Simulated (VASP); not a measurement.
A neutral N vacancy in BN (zinc blende) against the size of the supercell and its k-mesh, ions relaxed at a fixed lattice constant from the ideal sites. The relaxed cells keep the vacancy's tetrahedral symmetry, so a Jahn–Teller distortion, which could lower the energy, isn't included. The chemical potential of N still has to be added. These are PBE GGA, VASP's PBE PAW potentials (set 64) (plane waves; VASP) values and carry that method's errors.

Cells with an even electron count and no magnetic element ran without spin.

| perfect cell and k-mesh | host energy (eV/atom) | E(vacancy cell) − E(host cell) (eV) |
|---|---|---|
| 8 atoms, 1×1×1 | -7.2589 | 3.22 |
| 8 atoms, 5×5×5 | -8.7252 | 15.48 |
| 16 atoms, 1×1×1 | -7.5241 | 6.37 |
| 16 atoms, 5×5×5 | -8.7246 | 15.37 |
| 54 atoms, 1×1×1 | -8.5345 | 14.58 |
| 54 atoms, 3×3×3 | -8.7247 | 15.96 |
| 64 atoms, 1×1×1 | -8.6846 | 15.59 |
| 64 atoms, 3×3×3 | -8.7257 | 16.15 |
| 128 atoms, 1×1×1 | -8.6866 | 15.73 |
| 128 atoms, 3×3×3 | -8.7245 | 16.16 |
| 216 atoms, 1×1×1 | -8.7238 | 16.28 |
| 216 atoms, 2×2×2 | -8.7258 | ___ |
| 250 atoms, 1×1×1 | -8.7156 | ___ |

Task: What belongs in the gaps?

Result: 
- 250 atoms, 1×1×1, E(vacancy cell) − E(host cell) (eV): 16.18
- 216 atoms, 2×2×2, E(vacancy cell) − E(host cell) (eV): 16.26

Runs of the series that failed, ran out of time, didn't relax or are held back are left out.
